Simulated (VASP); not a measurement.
A convergence study with VASP on Mg2Sn (antifluorite): a few settings are varied, all else stays as given below, so the limit is that of these other settings. The cell's lengths are 1 % over those of the tabulated start and one atom is moved, so it is off equilibrium.

```
CELL_PARAMETERS angstrom
      0.00000     3.41380     3.41380
      3.41380     0.00000     3.41380
      3.41380     3.41380     0.00000
ATOMIC_POSITIONS crystal
  Mg 0.25000 0.25000 0.25000
  Mg 0.75000 0.75000 0.75000
  Sn 0.99112 0.00888 0.00888
```

The numbers are results of PBE GGA, VASP's PBE PAW potentials (set 64) (plane waves; VASP 6.6.1), not measurements. The last row used: 900 eV cut-off, 4×4×4 Γ-centred mesh, Gaussian smearing of 0.050 eV, potentials Mg Sn.

Energies of different potentials or hybrids have different zeros.

```
setting                         E (eV/atom)  pressure (GPa)  plane waves
------------------------------  -----------  --------------  -----------
ENCUT = 300, POTCAR Mg Sn_d         -2.4153           -0.37          960
ENCUT = 400, POTCAR Mg Sn_d         -2.4151           -0.23         1459
ENCUT = 520, POTCAR Mg Sn_d         -2.4152           -0.23         2164
ENCUT = 700, POTCAR Mg Sn_d         -2.4152           -0.21         3383
ENCUT = 900, POTCAR Mg Sn_d         -2.4152           -0.21         4910
ENCUT = 300, POTCAR Mg_pv Sn_d      -2.1055          -41.81          960
ENCUT = 400, POTCAR Mg_pv Sn_d      -2.4067           -2.90         1459
ENCUT = 520, POTCAR Mg_pv Sn_d      -2.4137           -0.17         2164
ENCUT = 700, POTCAR Mg_pv Sn_d   (withheld)      (withheld)         3383
ENCUT = 900, POTCAR Mg_pv Sn_d      -2.4145           -0.08         4910
ENCUT = 300, POTCAR Mg_sv Sn_d      -2.5310         -130.58          960
ENCUT = 400, POTCAR Mg_sv Sn_d      -2.4177          -23.92         1459
ENCUT = 520, POTCAR Mg_sv Sn_d      -2.4274           -1.25         2164
ENCUT = 700, POTCAR Mg_sv Sn_d   (withheld)      (withheld)         3383
ENCUT = 900, POTCAR Mg_sv Sn_d      -2.4203           -0.17         4910
ENCUT = 300, POTCAR Mg Sn           -2.3957            0.07          960
ENCUT = 400, POTCAR Mg Sn           -2.3960            0.07         1459
ENCUT = 520, POTCAR Mg Sn           -2.3960            0.07         2164
ENCUT = 700, POTCAR Mg Sn           -2.3960            0.07         3383
ENCUT = 900, POTCAR Mg Sn           -2.3960            0.07         4910
```

Q: Complete the blanks.

A: 
- ENCUT = 700, POTCAR Mg_sv Sn_d, E (eV/atom): -2.4255
- ENCUT = 700, POTCAR Mg_sv Sn_d, pressure (GPa): -0.49
- ENCUT = 700, POTCAR Mg_pv Sn_d, E (eV/atom): -2.4141
- ENCUT = 700, POTCAR Mg_pv Sn_d, pressure (GPa): -0.26

Left out are rungs that failed or repeat a setting and relaxations that didn't move; long series are thinned to 24 rows.

The compound is Mg2Sn in the antifluorite structure. The cell was not relaxed at this level, it is distorted from the ideal structure.
